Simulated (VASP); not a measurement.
All values below come from PBEsol GGA, VASP's PBE PAW potentials (set 64) (plane waves; VASP).

VASP ran on this input.

**INCAR**
```
ALGO = Normal
DIPOL = 0.123 0.137 0.151
EDIFF = 1E-7
ENCUT = 520
GGA = PS
ISIF = 2
ISMEAR = 0
LASPH = .TRUE.
LCALCPOL = .TRUE.
LCHARG = .FALSE.
LREAL = .FALSE.
LWAVE = .FALSE.
NELM = 100
PREC = Accurate
SIGMA = 0.01
SYSTEM = SiC
```

### POSCAR
```
SiC
1.0
  1.5385284524  -2.6648092055   0.0000000000
  1.5385284524   2.6648092055   0.0000000000
  0.0000000000   0.0000000000   5.0519806083
Si C
2 2
Cart
  1.5385284524  -0.8882715117   2.4299871817
  1.5385284524   0.8882715117   4.9559774859
  1.5385284524  -0.8882715117   4.5164861547
  1.5385284524   0.8882715117   1.9904958506
```

### KPOINTS
```
kpoints
0
gamma
  9 9 5
```

POTCAR, in this order: Si C (PBE.64 set). Program: vasp_std.

Output of the run:

### OSZICAR
```
       N       E                     dE             d eps       ncg     rms          rms(c)
DAV:   1     0.348917608500E+02    0.34892E+02   -0.74330E+03   864   0.119E+03
DAV:   2    -0.319875123107E+02   -0.66879E+02   -0.60630E+02  1252   0.190E+02
DAV:   3    -0.351042745585E+02   -0.31168E+01   -0.30935E+01  1136   0.406E+01
DAV:   4    -0.351406631830E+02   -0.36389E-01   -0.36364E-01  1076   0.513E+00
DAV:   5    -0.351412552232E+02   -0.59204E-03   -0.59194E-03  1116   0.635E-01    0.127E+01
DAV:   6    -0.315125421346E+02    0.36287E+01   -0.10337E+01  1052   0.205E+01    0.572E+00
DAV:   7    -0.313797863681E+02    0.13276E+00   -0.87584E-01  1096   0.633E+00    0.244E+00
DAV:   8    -0.313519564274E+02    0.27830E-01   -0.50302E-02  1028   0.166E+00    0.512E-01
DAV:   9    -0.313499910674E+02    0.19654E-02   -0.57574E-03  1096   0.564E-01    0.136E-01
DAV:  10    -0.313501042673E+02   -0.11320E-03   -0.42002E-04  1040   0.159E-01    0.482E-02
DAV:  11    -0.313501077178E+02   -0.34504E-05   -0.32518E-05  1080   0.491E-02    0.120E-02
DAV:  12    -0.313501075552E+02    0.16259E-06   -0.26532E-06  1072   0.124E-02    0.173E-03
DAV:  13    -0.313501076968E+02   -0.14159E-06   -0.26885E-07  1036   0.386E-03    0.113E-03
DAV:  14    -0.313501077118E+02   -0.15045E-07   -0.13667E-08   596   0.104E-03
   1 F= -.31350108E+02 E0= -.31350108E+02  d E =-.771552E-15
```

OUTCAR:
```
------------------------ aborting loop because EDIFF is reached ----------------------------------------
  FORCE on cell =-STRESS in cart. coord.  units (eV):
  Direction    XX          YY          ZZ          XY          YZ          ZX
  --------------------------------------------------------------------------------------
  Total        2.0390355      2.0390351     -1.7490141     -0.0000000      0.0000000      0.0000000
  in kB       78.8627727     78.8627583    -67.6457588     -0.0000000      0.0000000      0.0000000
  external PRESSURE =      30.0265908 kB  Pullay stress =       0.0000000 kB
  volume of cell :       41.43
      direct lattice vectors                 reciprocal lattice vectors
     1.538528452 -2.664809206  0.000000000     0.324985865 -0.187630694  0.000000000
     1.538528452  2.664809206  0.000000000     0.324985865  0.187630694  0.000000000
     0.000000000  0.000000000  5.051980608     0.000000000  0.000000000  0.197942169
 POSITION                                       TOTAL-FORCE (eV/Angst)
 -----------------------------------------------------------------------------------
      1.53853     -0.88827      2.42999         0.000000      0.000000      2.105211
      1.53853      0.88827      4.95598        -0.000000      0.000000      2.105211
      1.53853     -0.88827      4.51649         0.000000      0.000000     -2.105211
      1.53853      0.88827      1.99050         0.000000     -0.000000     -2.105211
 -----------------------------------------------------------------------------------
    total drift:                                0.000000      0.000431     -0.000048
  FREE ENERGIE OF THE ION-ELECTRON SYSTEM (eV)
  ---------------------------------------------------
  free  energy   TOTEN  =       -31.3501077118 eV

  energy  without entropy=      -31.3501077118  energy(sigma->0) =      -31.35010771

            Ionic dipole moment: p[ion]=(    -6.40028    -0.59692     2.95036 ) |e| Angst

 Total electronic dipole moment: p[elc]=(    -0.00000     0.00001    -1.26198 ) |e| Angst
```
(Selected blocks of OUTCAR.)

The compound is SiC in the wurtzite structure, the rare 2H polytype. It was relaxed first.
